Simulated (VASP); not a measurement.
Method: RPBE GGA, VASP's PBE PAW potentials (set 64) (plane waves; VASP 6.6.1).

Input for VASP

### KPOINTS
```
Automatic
0
G
 6 6 6
```

File POSCAR:
```
SiRu
1
    4.7467400000     0.0000000000     0.0000000000
    0.0000000000     4.7467400000     0.0000000000
    0.0000000000     0.0000000000     4.7467400000
Si Ru
4 4
Direct
  0.1624200000   0.3375800000   0.6624200000
  0.3375800000   0.6624200000   0.1624200000
  0.6624200000   0.1624200000   0.3375800000
  0.8375800000   0.8375800000   0.8375800000
  0.8705900000   0.6294100000   0.3705900000
  0.6294100000   0.3705900000   0.8705900000
  0.3705900000   0.8705900000   0.6294100000
  0.1294100000   0.1294100000   0.1294100000
```

**INCAR**
```
SYSTEM = SiRu
PREC = Accurate
ENCUT = 300
EDIFF = 1E-6
NELM = 100
ALGO = Normal
LREAL = .FALSE.
LASPH = .TRUE.
ISMEAR = -1
SIGMA = 0.01
GGA = RP
LMAXMIX = 4
LWAVE = .FALSE.
LCHARG = .FALSE.
ISIF = 2
```

POTCAR, in this order: Si Ru_pv (PBE.64 set). Program: vasp_std.

The run wrote:

### OSZICAR
```
       N       E                     dE             d eps       ncg     rms          rms(c)
DAV:   1     0.507127986568E+03    0.50713E+03   -0.31187E+04  2464   0.113E+03
DAV:   2    -0.364380422729E+02   -0.54357E+03   -0.52965E+03  2285   0.377E+02
DAV:   3    -0.621794005716E+02   -0.25741E+02   -0.25214E+02  2439   0.751E+01
DAV:   4    -0.626967001887E+02   -0.51730E+00   -0.51572E+00  2432   0.998E+00
DAV:   5    -0.627084692661E+02   -0.11769E-01   -0.11763E-01  2743   0.145E+00    0.301E+01
DAV:   6    -0.603924361217E+02    0.23160E+01   -0.20204E+01  2337   0.253E+01    0.768E+00
DAV:   7    -0.599787949561E+02    0.41364E+00   -0.29729E+00  2338   0.930E+00    0.723E+00
DAV:   8    -0.598771688725E+02    0.10163E+00   -0.40356E-01  2244   0.357E+00    0.787E-01
DAV:   9    -0.598759750898E+02    0.11938E-02   -0.16621E-02  2590   0.625E-01    0.526E-01
DAV:  10    -0.598755538352E+02    0.42125E-03   -0.27105E-03  2338   0.325E-01    0.129E-01
DAV:  11    -0.598755220044E+02    0.31831E-04   -0.30000E-04  2375   0.957E-02    0.585E-02
DAV:  12    -0.598755207041E+02    0.13002E-05   -0.18931E-05  2402   0.234E-02    0.129E-02
DAV:  13    -0.598755167213E+02    0.39828E-05   -0.29867E-06  1638   0.998E-03    0.469E-03
DAV:  14    -0.598755162810E+02    0.44031E-06   -0.31157E-07  1215   0.292E-03
   1 F= -.59875516E+02 E0= -.59875516E+02  d E =-.775058E-07
```

File OUTCAR:
```
------------------------ aborting loop because EDIFF is reached ----------------------------------------
  FORCE on cell =-STRESS in cart. coord.  units (eV):
  Direction    XX          YY          ZZ          XY          YZ          ZX
  --------------------------------------------------------------------------------------
  Total        0.4679130      0.4679130      0.4679130      0.0000000      0.0000000      0.0000000
  in kB        7.0095374      7.0095374      7.0095374      0.0000000      0.0000000      0.0000000
  external PRESSURE =       7.0095374 kB  Pullay stress =       0.0000000 kB
  volume of cell :      106.95
      direct lattice vectors                 reciprocal lattice vectors
     4.746740000  0.000000000  0.000000000     0.210670903  0.000000000  0.000000000
     0.000000000  4.746740000  0.000000000     0.000000000  0.210670903  0.000000000
     0.000000000  0.000000000  4.746740000     0.000000000  0.000000000  0.210670903
 POSITION                                       TOTAL-FORCE (eV/Angst)
 -----------------------------------------------------------------------------------
      0.77097      1.60240      3.14434        -0.010547      0.010547     -0.010547
      1.60240      3.14434      0.77097         0.010547     -0.010547     -0.010547
      3.14434      0.77097      1.60240        -0.010547     -0.010547      0.010547
      3.97577      3.97577      3.97577         0.010547      0.010547      0.010547
      4.13246      2.98765      1.75909        -0.000042      0.000042     -0.000042
      2.98765      1.75909      4.13246         0.000042     -0.000042     -0.000042
      1.75909      4.13246      2.98765        -0.000042     -0.000042      0.000042
      0.61428      0.61428      0.61428         0.000042      0.000042      0.000042
 -----------------------------------------------------------------------------------
    total drift:                                0.000002      0.000002     -0.000000
  FREE ENERGIE OF THE ION-ELECTRON SYSTEM (eV)
  ---------------------------------------------------
  free  energy   TOTEN  =       -59.8755162810 eV

  energy  without entropy=      -59.8755162035  energy(sigma->0) =      -59.87551624
```
(Selected blocks of OUTCAR.)

**OUTCAR**
```
 val. band max:       11.9230789763   @ k =   0.1667   0.0000   0.0000

 cond. band min:      12.1908915723   @ k =  -0.1667   0.3333   0.0000


 Fermi energy:        12.0502737479

 k-point     1 :       0.0000    0.0000    0.0000
  band No.  band energies     occupation
      1     -30.9444      2.00000
      2     -30.9444      2.00000
      3     -30.9444      2.00000
      4     -30.7823      2.00000
      5     -30.7530      2.00000
      6     -30.7530      2.00000
      7     -30.7530      2.00000
      8     -30.6089      2.00000
      9     -30.6089      2.00000
     10     -30.5525      2.00000
     11     -30.5525      2.00000
     12     -30.5525      2.00000
     13      -0.3379      2.00000
     14       3.7454      2.00000
     15       3.7454      2.00000
     16       3.7454      2.00000
     17       6.6939      2.00000
     18       6.6939      2.00000
     19       6.6939      2.00000
     20       7.5098      2.00000
     21       7.5765      2.00000
     22       7.5765      2.00000
     23       7.5765      2.00000
     24       8.3854      2.00000
     25       8.3854      2.00000
     26       8.3854      2.00000
     27       8.3879      2.00000
     28       8.3879      2.00000
     29       9.6485      2.00000
     30       9.6485      2.00000
     31       9.6485      2.00000
     32      11.4833      2.00000
     33      11.4833      2.00000
     34      11.4833      2.00000
     35      11.6641      2.00000
     36      11.6641      2.00000
     37      12.9570      0.00000
     38      12.9570      0.00000
     39      12.9570      0.00000
     40      15.0325      0.00000
     41      15.0325      0.00000
     42      15.0325      0.00000
     43      16.3414      0.00000

 k-point     2 :       0.1667    0.0000    0.0000
  band No.  band energies     occupation
      1     -30.9636      2.00000
      2     -30.9484      2.00000
      3     -30.9157      2.00000
      4     -30.7912      2.00000
      5     -30.7808      2.00000
...
```

At this cut-off the stress carries a Pulay error, which pulls relaxed volumes low.

The structure comes from a computed database's SiRu entry; how it stands against other phases isn't given here. The cell was not relaxed at this level. The run is one of a series of settings (GGA = RP against the base run), some of them coarse on purpose.
